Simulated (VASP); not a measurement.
Here is the system:

```
AuCu3
1.0
    3.63363     0.00000     0.00000
    0.00000     3.63363     0.00000
    0.00000     0.00000     3.63363
Cu Au
3 1
Direct
  0.00000   0.50000   0.50000
  0.50000   0.00000   0.50000
  0.50000   0.50000   0.00000
  0.00000   0.00000   0.00000
```

Method: SCAN meta-GGA, VASP's PBE PAW potentials (set 64) (plane waves; VASP). Numerical set-up: 520 eV cut-off, 8×8×8 Γ-centred mesh, first-order Methfessel-Paxton smearing of 0.10 eV, potentials Cu Au.

Unless said otherwise, spin-orbit coupling is left out, though it shifts the bands of the heavy elements here.

Problem. Predict the energy per atom (σ→0), pressure, band gap (on the k-mesh) with the smallest direct gap where there is one.

Solution. 
| Property | Value |
|---|---|
| band gap (on the k-mesh) | none (metal, semimetal or under 0.01 eV) |
| energy per atom (σ→0) | -28.707 eV/atom |
| pressure | 126.9 kbar |

The absolute energy has meaning only against runs of the same code, potentials and settings.

The compound is Cu3Au in the L1_2 structure. This cell is one point of a volume scan, at 0.94 of the reference volume.
